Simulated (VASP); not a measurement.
OSZICAR of a VASP run on TiN (rock salt):

**OSZICAR**
```
       N       E                     dE             d eps       ncg     rms          rms(c)
DAV:   1     0.151871771551E+03    0.15187E+03   -0.99245E+03  2880   0.192E+03
DAV:   2    -0.127635529544E+02   -0.16464E+03   -0.15723E+03  3032   0.443E+02
DAV:   3    -0.259976463930E+02   -0.13234E+02   -0.12853E+02  3556   0.120E+02
DAV:   4    -0.266858873709E+02   -0.68824E+00   -0.67195E+00  3976   0.253E+01
DAV:   5    -0.267063923026E+02   -0.20505E-01   -0.20502E-01  3748   0.380E+00    0.196E+01
DAV:   6    -0.219983540672E+02    0.47080E+01   -0.30459E+01  3448   0.729E+01    0.698E+00
DAV:   7    -0.217042670307E+02    0.29409E+00   -0.30951E+00  3376   0.233E+01    0.539E+00
DAV:   8    -0.217424811135E+02   -0.38214E-01   -0.87682E-01  3072   0.134E+01    0.369E+00
DAV:   9    -0.216719890213E+02    0.70492E-01   -0.18382E-01  3092   0.683E+00    0.101E+00
DAV:  10    -0.216705456601E+02    0.14434E-02   -0.74123E-02  3116   0.422E+00    0.704E-01
DAV:  11    -0.216680054591E+02    0.25402E-02   -0.11046E-02  3008   0.170E+00    0.110E-01
DAV:  12    -0.216679529215E+02    0.52538E-04   -0.90600E-04  4472   0.431E-01    0.392E-02
DAV:  13    -0.216679452452E+02    0.76762E-05   -0.92667E-05  3372   0.130E-01    0.691E-03
DAV:  14    -0.216679454148E+02   -0.16956E-06   -0.28583E-06  3004   0.200E-02
   1 F= -.21108404E+02 E0= -.21108493E+02  d E =-.211084E+02
```

### Question
Which electronic solver shows in the log?

### Answer
It is blocked Davidson (ALGO = Normal, or the opening steps of other solvers). The INCAR had ALGO = Normal.

### Question
Can the final energy be trusted as converged?

### Answer
Self-consistency was reached. It stopped with EDIFF = 1E-6, NELM = 100, NSW = 40 and EDIFFG = -0.02 after 1 ionic step (LDA (Ceperley-Alder, Perdew-Zunger), plane waves, VASP's LDA PAW potentials (set 64)).

The compound is TiN in the rock salt structure. This run is a relaxation under an external pressure of 5 GPa (PSTRESS = 50), so F and E0 in the last line include the pressure–volume term and lie above the energy of the last DAV step. The electron count is odd and the run is not spin-polarised, which forces a metal.
